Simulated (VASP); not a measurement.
Calculation: PBEsol GGA, VASP's PBE PAW potentials (set 64) (plane waves; VASP).

VASP input:

KPOINTS:
```
Automatic mesh
0
Gamma
5 5 1
0 0 0
```

### INCAR
```
SYSTEM = BaF2(111) slab
PREC = Normal
ENCUT = 450
EDIFF = 1E-5
NELM = 100
ALGO = Normal
LREAL = .FALSE.
LASPH = .TRUE.
ISMEAR = 0
SIGMA = 0.05
GGA = PS
LMAXMIX = 4
LWAVE = .TRUE.
LCHARG = .FALSE.
NELMIN = 4
LDIPOL = .TRUE.
IDIPOL = 3
DIPOL = 0.5 0.5 0.5
IBRION = 2
ISIF = 2
NSW = 50
EDIFFG = -0.03
```

File POSCAR:
```
BaF2(111) slab
1.0
  4.3677224678   0.0000000000   0.0000000000
 -2.1838612339   3.7825585503   0.0000000000
  0.0000000000   0.0000000000  25.6427860279
F Ba
6 3
Direct
  0.6666670000   0.3333330000   0.3261580000
  0.3333330000   0.6666670000   0.4652320000
  0.0000000000   0.0000000000   0.3956950000
  0.0000000000   0.0000000000   0.6043050000
  0.6666670000   0.3333330000   0.5347680000
  0.3333330000   0.6666670000   0.6738420000
  0.3333330000   0.6666670000   0.3609270000
  0.0000000000   0.0000000000   0.5000000000
  0.6666670000   0.3333330000   0.6390730000
```

POTCAR, in this order: F Ba_sv (PBE.64 set). Program: vasp_std.

**Question.** What does the run give for the energy per atom (σ→0)?

**Answer.** 
* **energy per atom (σ→0)**: -5.811 eV/atom

**OSZICAR**
```
...
   6 F= -.52301946E+02 E0= -.52301946E+02  d E =-.503544E-02
       N       E                     dE             d eps       ncg     rms          rms(c)
DAV:   1    -0.523002335423E+02    0.17185E-02   -0.14747E+00   430   0.659E+00    0.153E-01
DAV:   2    -0.523026073810E+02   -0.23738E-02   -0.25223E-02   467   0.795E-01    0.651E-02
DAV:   3    -0.523025122544E+02    0.95127E-04   -0.32147E-04   582   0.113E-01    0.390E-02
DAV:   4    -0.523024233231E+02    0.88931E-04   -0.18120E-04   510   0.129E-01    0.114E-02
DAV:   5    -0.523024210429E+02    0.22802E-05   -0.68909E-05   524   0.527E-02
   7 F= -.52302421E+02 E0= -.52302421E+02  d E =-.551093E-02
```

The cell is a thin slab with vacuum, built from BaF2 (fluorite): (111) face.
